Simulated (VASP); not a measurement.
# Nb2IN3 (P-3m1) in VASP: reference runs

Reference runs on Nb2IN3: the cell as given.

Everything below comes from runs of VASP 6.6.1. Logs are shortened: lines on timing, memory, paths and dates and some standing lists are left out, and cuts for length are marked.

**1. The crystal as given**

Symmetry: P-3m1, No. 164, trigonal system. Conventional cell: a = 3.794 Å, b = 3.794 Å, c = 9.326 Å, α = 90.00°, β = 90.00°, γ = 120.00°. Around Nb (site symmetry 3m) lie 6 N at 2.73 Å. Around I (site symmetry -3m) lie 6 N at 2.61 Å. Around N (site symmetry -3m) lie 6 Nb at 2.73 Å. Around N (site symmetry 3m) lie 3 I at 2.61 Å and 3 Nb at 2.73 Å.

The cell was built by a generator and needn't be a form met in nature.

**2. Single point, PBE**

INCAR reads:

```
SYSTEM = Nb2IN3
  PREC = Accurate
  ENCUT = 520
  EDIFF = 1E-7
  ISMEAR = -1
  SIGMA = 0.05
  LREAL = .FALSE.
  LASPH = .TRUE.
  NELM = 80
  ALGO = Normal
  ISIF = 2
  LWAVE = .FALSE.
  LCHARG = .FALSE.
  GGA = PE
  NBANDS = 33
```

KPOINTS reads:

```
regular mesh
0
G
  8 8 3
  0 0 0
```

POSCAR reads:

```
Nb2IN3
1.0
    3.7938759900      0.0000000000      0.0000000000
   -1.8969380000      3.2855929900      0.0000000000
    0.0000000000      0.0000000000      9.3264592300
Nb I N
2 1 3
Direct
    0.3333333300      0.6666666700      0.6738277100
    0.6666666700      0.3333333300      0.3261722900
    0.0000000000      0.0000000000      0.0000000000
    0.0000000000      0.0000000000      0.5000000000
    0.3333333300      0.6666666700      0.1513343600
    0.6666666700      0.3333333300      0.8486656400
```

Potentials or basis: VASP PAW PBE potentials, release 64 (Nb_sv, I, N).

The run is started by

```sh
$ cat potpaw_PBE.64/Nb_sv/POTCAR potpaw_PBE.64/I/POTCAR potpaw_PBE.64/N/POTCAR > POTCAR
$ mpirun -np 1 vasp_std > vasp.out
```

OUTCAR:

```text
SYSTEM = Nb2IN3
   PREC = Accurate
   ENCUT = 520
   EDIFF = 1E-7
   ISMEAR = -1
   LREAL = .FALSE.
   LASPH = .TRUE.
   NELM = 80
   ISIF = 2
   GGA = PE

 ion  position               nearest neighbor table
   1  0.333  0.667  0.674-
   2  0.667  0.333  0.326-
   3  0.000  0.000  0.000-   5 2.61   6 2.61   6 2.61   5 2.61   6 2.61   5 2.61
   4  0.000  0.000  0.500-
   5  0.333  0.667  0.151-   3 2.61   3 2.61   3 2.61
   6  0.667  0.333  0.849-   3 2.61   3 2.61   3 2.61

  LATTYP: Found a hexagonal cell.
 ALAT       =     3.7938759900
 C/A-ratio  =     2.4582931162

  Lattice vectors:

 A1 = (   3.7938759900,   0.0000000000,   0.0000000000)
 A2 = (  -1.8969380000,   3.2855929900,   0.0000000000)
 A3 = (   0.0000000000,   0.0000000000,   9.3264592300)

Analysis of symmetry for initial positions (statically):
=====================================================================
 Subroutine PRICEL returns:
 Original cell was already a primitive cell.

 Routine SETGRP: Setting up the symmetry group for a
 hexagonal supercell.

 Subroutine GETGRP returns: Found 12 space group operations
 (whereof 12 operations were pure point group operations)
 out of a pool of 24 trial point group operations.

The static configuration has the point symmetry D_3d.

Analysis of symmetry for dynamics (positions and initial velocities):
=====================================================================
 Subroutine PRICEL returns:
 Original cell was already a primitive cell.

 Routine SETGRP: Setting up the symmetry group for a
 hexagonal supercell.

 Subroutine GETGRP returns: Found 12 space group operations
 (whereof 12 operations were pure point group operations)
 out of a pool of 24 trial point group operations.

The dynamic configuration has the point symmetry D_3d.

 Subroutine INISYM returns: Found 12 space group operations
 (whereof 12 operations are pure point group operations),
 and found     1 'primitive' translations

----------------------------------------------------------------------------------------

                                     Primitive cell

  volume of cell :     116.2555

  direct lattice vectors                    reciprocal lattice vectors
     3.793875990  0.000000000  0.000000000     0.263582680  0.152179531  0.000000000
    -1.896938000  3.285592990  0.000000000     0.000000000  0.304359062  0.000000000
     0.000000000  0.000000000  9.326459230     0.000000000  0.000000000  0.107221827

  length of vectors
     3.793875990  3.793875996  9.326459230     0.304359062  0.304359062  0.107221827

  position of ions in fractional coordinates (direct lattice)
     0.333333330  0.666666670  0.673827710
     0.666666670  0.333333330  0.326172290
     0.000000000  0.000000000  0.000000000
     0.000000000  0.000000000  0.500000000
     0.333333330  0.666666670  0.151334360
     0.666666670  0.333333330  0.848665640

  ion indices of the primitive-cell ions
   primitive index   ion index
                 1           1
                 2           2
                 3           3
                 4           4
                 5           5
                 6           6

----------------------------------------------------------------------------------------

 KPOINTS: regular mesh

Automatic generation of k-mesh.
 Grid dimensions read from file:
 generate k-points for:    8    8    3

 Generating k-lattice:

  Cartesian coordinates                     Fractional coordinates (reciprocal lattice)
     0.032947835  0.019022441  0.000000000     0.125000000  0.000000000  0.000000000
     0.000000000  0.038044883  0.000000000     0.000000000  0.125000000  0.000000000
     0.000000000  0.000000000  0.035740609     0.000000000  0.000000000  0.333333333

  Length of vectors
     0.038044883  0.038044883  0.035740609

  Shift w.r.t. Gamma in fractional coordinates (k-lattice)
     0.000000000  0.000000000  0.000000000

 Subroutine IBZKPT returns following result:
 ===========================================

 Found     25 irreducible k-points:

 Following reciprocal coordinates:
            Coordinates               Weight
  0.000000  0.000000  0.000000      1.000000
  0.125000  0.000000  0.000000      6.000000
  0.250000  0.000000  0.000000      6.000000
  0.375000  0.000000  0.000000      6.000000
  0.500000  0.000000  0.000000      3.000000
  0.125000  0.125000  0.000000      6.000000
[... 16 lines left out ...]
 -0.125000  0.500000  0.333333     12.000000
  0.250000  0.250000  0.333333     12.000000
   k-points           NKPTS =     25   k-points in BZ     NKDIM =     25   number of bands    NBANDS=     33
   number of dos      NEDOS =    301   number of ions     NIONS =      6
   total plane-waves  NPLWV =  54880
   dimension x,y,z NGX =    28 NGY =   28 NGZ =   70
   dimension x,y,z NGXF=    56 NGYF=   56 NGZF=  140
   ions per type =               2   1   3
   NGX,Y,Z   is equivalent  to a cutoff of  12.27, 12.27, 12.48 a.u.
   NGXF,Y,Z  is equivalent  to a cutoff of  24.54, 24.54, 24.96 a.u.
 SYSTEM =  Nb2IN3
   PREC   = accura    normal or accurate (medium, high low for compatibility)
   ISTART =      0    job   : 0-new  1-cont  2-samecut
   ICHARG =      2    charge: 1-file 2-atom 10-const
   ISPIN  =      1    spin polarized calculation?
   LNONCOLLINEAR =      F non collinear calculations
   LSORBIT =      F    spin-orbit coupling
   LASPH  =      T    aspherical Exc in radial PAW
   ENCUT  =  520.0 eV  38.22 Ry    6.18 a.u.   7.05  7.05 17.34*2*pi/ulx,y,z
   NELM   =     80;   NELMIN=  2; NELMDL= -5     # of ELM steps
   EDIFF  = 0.1E-06   stopping-criterion for ELM
   LREAL  =      F    real-space projection
   EDIFFG = 0.1E-05   stopping-criterion for IOM
   NSW    =      0    number of steps for IOM
   IBRION =     -1    ionic relax: 0-MD 1-quasi-New 2-CG
   NFREE  =      0    steps in history (QN), initial steepest desc. (CG)
   ISIF   =      2    stress and relaxation
   ISYM   =      2    0-nonsym 1-usesym 2-fastsym
   POTIM  = 0.5000    time-step for ionic-motion
   TEBEG  =    0.0;   TEEND  =   0.0 temperature during run
   PSTRESS=    0.0 pullay stress
   NELECT =      48.0000    total number of electrons
   NUPDOWN=      -1.0000    fix difference up-down
   EMIN   =  10.00;   EMAX   =-10.00  energy-range for DOS
   EFERMI =   0.00;   METHOD = LEGACY
   ISMEAR =    -1;   SIGMA  =   0.05  broadening in eV -4-tet -1-fermi 0-gaus
   EFERMI_NEDOS =   21; number of points for ismear=-14 and -15
   IALGO  =     38    algorithm
   IMIX   =      4    mixing-type and parameters
     AMIX     =   0.40;   BMIX     =  1.00
     AMIX_MAG =   1.60;   BMIX_MAG =  1.00
  volume/ion in A,a.u.               =      19.38       130.76
  Fermi-wavevector in a.u.,A,eV,Ry     =   1.219038  2.303648 20.218997  1.486054
  Thomas-Fermi vector in A             =   2.354304
   LORBIT       =      0    0 simple, 1 ext, 2 COOP (PROOUT), +10 PAW based schemes
   GGA     = PE    functional components
   LHFCALC =     F    Hartree Fock is set to
   AEXX    =    0.0000 exact exchange contribution
   IVDW    =     0    specifies the selected vdW correction
   LEPSILON=     F    determine dielectric tensor
   LRPA    =     F    only Hartree local field effects (RPA)
 non-spin polarized calculation
  energy-cutoff  :      520.00
  volume of cell :      116.26
 maximum number of plane-waves:      3144
   NGX = 15   NGY = 15   NGZ = 35

 number of electron      47.9999997 magnetization

 Free energy of the ion-electron system (eV)
  ---------------------------------------------------
  ext. energy  EPLUGINS =         0.00000000
  ---------------------------------------------------
  free energy    TOTEN  =       -36.19918405 eV

  energy without entropy =      -36.11811348  energy(sigma->0) =      -36.15864877

 E-fermi :   6.0430     XC(G=0): -10.2693

 val. band max:        6.0404556948   @ k =   0.0000   0.2500   0.3333
 cond. band min:       6.0485048072   @ k =   0.3750   0.1250   0.3333
 fundamental gap:      0.0080491124
 Fermi energy:         6.0430080632

 k-point     1 :       0.0000    0.0000    0.0000
  band No.  band energies     occupation
      1     -50.4701      2.00000
      2     -50.4679      2.00000
      3     -26.4211      2.00000
      4     -26.3871      2.00000
      5     -26.3575      2.00000
      6     -26.3575      2.00000
[... 25 lines left out ...]
     32       6.8588      0.00000
     33       7.4041      0.00000

 k-point     2 :       0.1250    0.0000    0.0000
  band No.  band energies     occupation
      1     -50.4693      2.00000
      2     -50.4673      2.00000
      3     -26.4186      2.00000
      4     -26.3874      2.00000
      5     -26.3671      2.00000
      6     -26.3638      2.00000
[... 25 lines left out ...]
     32       7.3707      0.00000
     33       7.7867      0.00000

 k-point     3 :       0.2500    0.0000    0.0000
  band No.  band energies     occupation
      1     -50.4675      2.00000
      2     -50.4659      2.00000
      3     -26.4128      2.00000
      4     -26.3963      2.00000
      5     -26.3873      2.00000
      6     -26.3821      2.00000
[... 25 lines left out ...]
     32       7.9332      0.00000
     33       7.9683      0.00000

 k-point     4 :       0.3750    0.0000    0.0000
  band No.  band energies     occupation
      1     -50.4656      2.00000
      2     -50.4645      2.00000
      3     -26.4203      2.00000
      4     -26.4157      2.00000
      5     -26.3992      2.00000
      6     -26.3847      2.00000
[... 673 lines left out ...]
     32       7.9294      0.00000
     33       8.4644      0.00000

 k-point    23 :      -0.1250    0.5000    0.3333
  band No.  band energies     occupation
      1     -50.4647      2.00000
      2     -50.4640      2.00000
      3     -26.4246      2.00000
      4     -26.4194      2.00000
      5     -26.3965      2.00000
      6     -26.3872      2.00000
[... 25 lines left out ...]
     32       7.8315      0.00000
     33       8.4081      0.00000

 k-point    24 :       0.2500    0.2500    0.3333
  band No.  band energies     occupation
      1     -50.4647      2.00000
      2     -50.4640      2.00000
      3     -26.4165      2.00000
      4     -26.4134      2.00000
      5     -26.3978      2.00000
      6     -26.3881      2.00000
[... 25 lines left out ...]
     32       7.9666      0.00000
     33       8.3153      0.00000

 [... further k-points ...]

------------------------ aborting loop because EDIFF is reached ----------------------------------------

  FORCE on cell =-STRESS in cart. coord.  units (eV):
  Direction    XX          YY          ZZ          XY          YZ          ZX
  --------------------------------------------------------------------------------------
  -------------------------------------------------------------------------------------
  Total      -21.4843745    -21.4843746    -22.8302891      0.0000000     -0.0000000      0.0000000
  in kB     -296.0871823   -296.0871830   -314.6359209      0.0000005     -0.0000000      0.0000000
  external PRESSURE =    -302.2700954 kB  Pullay stress =       0.0000000 kB

 VOLUME and BASIS-vectors are now :
 -----------------------------------------------------------------------------
  energy-cutoff  :      520.00
  volume of cell :      116.26
      direct lattice vectors                 reciprocal lattice vectors
     3.793875990  0.000000000  0.000000000     0.263582680  0.152179531  0.000000000
    -1.896938000  3.285592990  0.000000000     0.000000000  0.304359062  0.000000000
     0.000000000  0.000000000  9.326459230     0.000000000  0.000000000  0.107221827

 POSITION                                       TOTAL-FORCE (eV/Angst)
 -----------------------------------------------------------------------------------
     -0.00000      2.19040      6.28443        -0.000000      0.000000     -1.475738
      1.89694      1.09520      3.04203         0.000000      0.000000      1.475738
      0.00000      0.00000      0.00000         0.000000      0.000000      0.000000
      0.00000      0.00000      4.66323         0.000000      0.000000      0.000000
     -0.00000      2.19040      1.41141         0.000000      0.000000      1.965741
      1.89694      1.09520      7.91505        -0.000000     -0.000000     -1.965741
 -----------------------------------------------------------------------------------
    total drift:                               -0.000000      0.000000      0.000000

  FREE ENERGIE OF THE ION-ELECTRON SYSTEM (eV)
  ---------------------------------------------------
  free  energy   TOTEN  =       -36.1991840545 eV

  energy  without entropy=      -36.1181134768  energy(sigma->0) =      -36.15864877
```

Wall time 1.7 min (1 thread of Intel Xeon 6975P-C (Granite Rapids), shared host); peak memory 0.26 GiB.

What came out:

| Property | Result |
| --- | --- |
| Free energy | -36.1992 eV |
| Pressure | -30.2 GPa |
| Largest force | 1.966 eV/Å |
| Band gap on the k mesh | none (metal or under the smearing width) |

Forces in eV/Å, atoms in the order of the input:
```
Nb   0.000  0.000 -1.476
Nb   0.000  0.000  1.476
I    0.000  0.000  0.000
N    0.000  0.000  0.000
N    0.000  0.000  1.966
N    0.000  0.000 -1.966
```

Stress tensor (GPa, compression positive):
```
-29.61   0.00   0.00
  0.00 -29.61   0.00
  0.00   0.00 -31.46
```

Levels at points of the mesh, in eV from the Fermi level:
| k point | band 21 | band 22 | band 23 | band 24 | band 25 | band 26 | band 27 | band 28 |
| --- | --- | --- | --- | --- | --- | --- | --- | --- |
| (0.00, 0.00, 0.00) | -2.31 | -1.17 | -0.30 | -0.28 | -0.28 | -0.15 | -0.15 | 0.34 |
| (0.50, 0.00, 0.00) | -2.42 | -1.27 | -0.47 | 0.13 | 0.65 | 0.82 | 0.93 | 0.98 |

Caveat: the pressure on the cell as given is tens of GPa; forces of over 1 eV/Å show positions far from the minimum, so gaps and moduli don't describe the material at rest. The run has no spin-orbit coupling, so splittings on I are missing.
